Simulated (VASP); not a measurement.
All values below come from LDA (Ceperley-Alder, Perdew-Zunger) with spin-orbit coupling, VASP's LDA PAW potentials (set 64) (plane waves; VASP).

Input for VASP

File KPOINTS_OPT:
```
k-points along high-symmetry lines
5
Line-mode
Reciprocal
  0.000000   0.000000   0.000000 ! GAMMA
  0.500000   0.000000   0.000000 ! M

  0.500000   0.000000   0.000000 ! M
  0.333333   0.333333   0.000000 ! K

  0.333333   0.333333   0.000000 ! K
  0.000000   0.000000   0.000000 ! GAMMA

  0.000000   0.000000   0.000000 ! GAMMA
  0.000000   0.000000   0.500000 ! A

  0.000000   0.000000   0.500000 ! A
  0.500000   0.000000   0.500000 ! L

  0.500000   0.000000   0.500000 ! L
  0.333333   0.333333   0.500000 ! H

  0.333333   0.333333   0.500000 ! H
  0.000000   0.000000   0.500000 ! A

  0.500000   0.000000   0.500000 ! L
  0.500000   0.000000   0.000000 ! M

  0.333333   0.333333   0.500000 ! H
  0.333333   0.333333   0.000000 ! K
```

### POSCAR
```
HfS2
1
    1.7792252524    -3.0817083322    -0.0000000000
    1.7792252524     3.0817083322    -0.0000000000
    0.0000000000     0.0000000000     5.6857572967
Hf S
1 2
Direct
  1.0000000000   1.0000000000   0.0000000000
  0.3333330000   0.6666670000   0.2534166901
  0.6666670000   0.3333330000   0.7465833099
```

KPOINTS:
```
kpoints
0
gamma
  7 7 4
0 0 0
```

**INCAR**
```
ENCUT = 400
LWAVE = .FALSE.
SYSTEM = HfS2
LSORBIT = .TRUE.
EDIFF = 1E-6   # SCF stop (eV)
ALGO = Normal
PREC = Accurate
LCHARG = .FALSE.
ISMEAR = 0   # Gaussian
NELM = 100
LMAXMIX = 6   # l cut-off of mixed one-centre charges
MAGMOM = 9*0
LREAL = .FALSE.   # projection in real space or not
SIGMA = 0.05   # width (eV)
LASPH = .TRUE.   # aspherical one-centre terms
GGA_COMPAT = .FALSE.
```

POTCAR, in this order: Hf_pv S (LDA.64 set). Program: vasp_ncl.

Problem. What will the output report for the number of irreducible k-points (NKPTS), number of bands (NBANDS), largest plane-wave count, number of space-group operations, FFT grid (NGX, NGY, NGZ)?

Solution. 
```json
{
 "number of irreducible k-points (NKPTS)": "28",
 "number of bands (NBANDS)": "30",
 "largest_plane_wave_count": "2292",
 "number_of_space_group_operations": "12",
 "FFT grid (NGX, NGY, NGZ)": "24 × 24 × 40"
}
```

The compound is HfS2 in the 1T layered structure. It was relaxed first, which changed the volume by -7 %.
